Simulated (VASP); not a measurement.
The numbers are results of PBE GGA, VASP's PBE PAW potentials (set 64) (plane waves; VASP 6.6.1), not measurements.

Input for VASP

**KPOINTS**
```
Automatic mesh
0
Gamma
5 5 8
0 0 0
```

File POSCAR:
```
VO2
1
    4.5090030000     0.0000000000     0.0000000000
    0.0000000000     4.5090030000     0.0000000000
    0.0000000000     0.0000000000     3.0456680000
V O
2 4
Direct
  0.0000000000   0.0000000000   0.0000000000
  0.5000000000   0.5000000000   0.5000000000
  0.2996400000   0.2996400000   0.0000000000
  0.7003600000   0.7003600000   0.0000000000
  0.2003600000   0.7996400000   0.5000000000
  0.7996400000   0.2003600000   0.5000000000
```

### INCAR
```
ISPIN = 2
EDIFF = 1E-6   ! SCF stop (eV)
ENCUT = 400   ! plane-wave cut-off (eV)
LCHARG = .FALSE.
LWAVE = .FALSE.
SYSTEM = VO2
ISIF = 2
LASPH = .TRUE.   ! aspherical one-centre terms
LORBIT = 11   ! lm-projected
NELM = 100
SIGMA = 0.1   ! width (eV)
GGA = PE
ISMEAR = 0   ! Gaussian
LMAXMIX = 4   ! l cut-off of mixed one-centre charges
LREAL = .FALSE.   ! projection in real space or not
PREC = Accurate
ALGO = Normal   ! blocked Davidson
```

POTCAR, in this order: V_sv O (PBE.64 set). Program: vasp_std. The INCAR's line for the spin-polarised start is left out here.

The resulting files:

### OSZICAR
```
       N       E                     dE             d eps       ncg     rms          rms(c)
DAV:   1     0.550526129994E+03    0.55053E+03   -0.24751E+04  3936   0.142E+03
DAV:   2    -0.198085167374E+02   -0.57033E+03   -0.54510E+03  4504   0.466E+02
DAV:   3    -0.677261553507E+02   -0.47918E+02   -0.47409E+02  4568   0.139E+02
DAV:   4    -0.686066098104E+02   -0.88045E+00   -0.87807E+00  4448   0.191E+01
DAV:   5    -0.686184447214E+02   -0.11835E-01   -0.11831E-01  4384   0.229E+00    0.443E+01
DAV:   6    -0.561683790830E+02    0.12450E+02   -0.12106E+02  4416   0.838E+01    0.282E+01
DAV:   7    -0.545578777602E+02    0.16105E+01   -0.77388E+01  4760   0.735E+01    0.204E+01
DAV:   8    -0.520999668108E+02    0.24579E+01   -0.53638E+00  4248   0.199E+01    0.746E+00
DAV:   9    -0.517541579723E+02    0.34581E+00   -0.18750E+00  4920   0.103E+01    0.205E+00
DAV:  10    -0.517482726370E+02    0.58853E-02   -0.13562E-01  4376   0.310E+00    0.129E+00
DAV:  11    -0.517439026979E+02    0.43699E-02   -0.24957E-02  4376   0.112E+00    0.453E-01
DAV:  12    -0.517458125802E+02   -0.19099E-02   -0.11013E-02  4648   0.613E-01    0.296E-01
DAV:  13    -0.517462536520E+02   -0.44107E-03   -0.92704E-04  4808   0.233E-01    0.246E-01
DAV:  14    -0.517461046954E+02    0.14896E-03   -0.36602E-04  4792   0.206E-01    0.150E-01
DAV:  15    -0.517460104357E+02    0.94260E-04   -0.38273E-04  4776   0.209E-01    0.612E-02
DAV:  16    -0.517459998213E+02    0.10614E-04   -0.13164E-04  4360   0.108E-01    0.181E-02
DAV:  17    -0.517459994530E+02    0.36827E-06   -0.12696E-05  4608   0.290E-02    0.137E-02
DAV:  18    -0.517459986093E+02    0.84371E-06   -0.30260E-06  3560   0.175E-02
   1 F= -.51745999E+02 E0= -.51729102E+02  d E =-.337927E-01  mag=     2.0000
```

File OUTCAR:
```
------------------------ aborting loop because EDIFF is reached ----------------------------------------
  FORCE on cell =-STRESS in cart. coord.  units (eV):
  Direction    XX          YY          ZZ          XY          YZ          ZX
  --------------------------------------------------------------------------------------
  Total       -3.6100392     -3.6100392    -10.6788657     -0.0000000      0.0000000      0.0000000
  in kB      -93.4068867    -93.4068867   -276.3071348     -0.0000000      0.0000000      0.0000000
  external PRESSURE =    -154.3736361 kB  Pullay stress =       0.0000000 kB
  volume of cell :       61.92
      direct lattice vectors                 reciprocal lattice vectors
     4.509003000  0.000000000  0.000000000     0.221778517  0.000000000  0.000000000
     0.000000000  4.509003000  0.000000000     0.000000000  0.221778517  0.000000000
     0.000000000  0.000000000  3.045668000     0.000000000  0.000000000  0.328335196
  FREE ENERGIE OF THE ION-ELECTRON SYSTEM (eV)
  ---------------------------------------------------
  free  energy   TOTEN  =       -51.7459986093 eV

  energy  without entropy=      -51.7122058759  energy(sigma->0) =      -51.72910224

 total charge

# of ion       s       p       d       tot
------------------------------------------
    1        2.266   6.297   2.828  11.391
    2        2.266   6.297   2.828  11.391
    3        1.596   3.466   0.000   5.063
    4        1.596   3.466   0.000   5.063
    5        1.596   3.466   0.000   5.063
    6        1.596   3.466   0.000   5.063
--------------------------------------------------
tot         10.917  26.459   5.655  43.032

 magnetization (x)

# of ion       s       p       d       tot
------------------------------------------
    1        0.015   0.012   1.056   1.083
    2        0.015   0.012   1.056   1.083
    3       -0.002  -0.066   0.000  -0.068
    4       -0.002  -0.066   0.000  -0.068
    5       -0.002  -0.066   0.000  -0.068
    6       -0.002  -0.066   0.000  -0.068
--------------------------------------------------
tot          0.022  -0.241   2.112   1.893
```
(Selected blocks of OUTCAR.)

### OUTCAR
```
 val. band max:        5.6072334494   @ k =   0.4000   0.2000   0.2500

 cond. band min:       5.6088256690   @ k =   0.4000   0.4000   0.2500


 Fermi energy:         5.6079665791

 spin component 1

 k-point     1 :       0.0000    0.0000    0.0000
  band No.  band energies     occupation
      1     -60.3896      1.00000
      2     -60.3815      1.00000
      3     -34.2128      1.00000
      4     -34.2128      1.00000
      5     -34.1687      1.00000
      6     -34.1475      1.00000
      7     -34.1336      1.00000
      8     -34.1336      1.00000
      9     -13.9192      1.00000
     10     -12.5130      1.00000
     11     -12.0394      1.00000
     12     -12.0394      1.00000
     13      -1.6394      1.00000
     14      -1.0713      1.00000
     15      -0.5763      1.00000
     16       0.4866      1.00000
     17       0.4866      1.00000
     18       1.8378      1.00000
     19       1.8378      1.00000
     20       1.9941      1.00000
     21       3.6481      1.00000
     22       4.0798      1.00000
     23       4.0798      1.00000
     24       4.5814      1.00000
     25       4.8302      1.00000
     26       5.1250      1.00000
     27       5.2736      1.00000
     28       5.2824      1.00000
     29       5.2824      1.00000
     30       7.4676      0.00000
     31       7.5043      0.00000
     32       9.4398      0.00000

 k-point     2 :       0.2000    0.0000    0.0000
  band No.  band energies     occupation
      1     -60.3888      1.00000
      2     -60.3821      1.00000
      3     -34.2061      1.00000
      4     -34.2059      1.00000
      5     -34.1665      1.00000
      6     -34.1495      1.00000
      7     -34.1408      1.00000
      8     -34.1401      1.00000
      9     -13.7767      1.00000
     10     -12.5447      1.00000
     11     -12.1755      1.00000
     12     -12.0764      1.00000
     13      -1.3499      1.00000
     14      -0.8995      1.00000
...
```

At this cut-off the stress carries a Pulay error, which pulls relaxed volumes low. The run has a spin-polarised start. Other spin orders were not tried in this run.

The structure comes from a computed database's VO2 entry; how it stands against other phases isn't given here. The cell was not relaxed at this level.
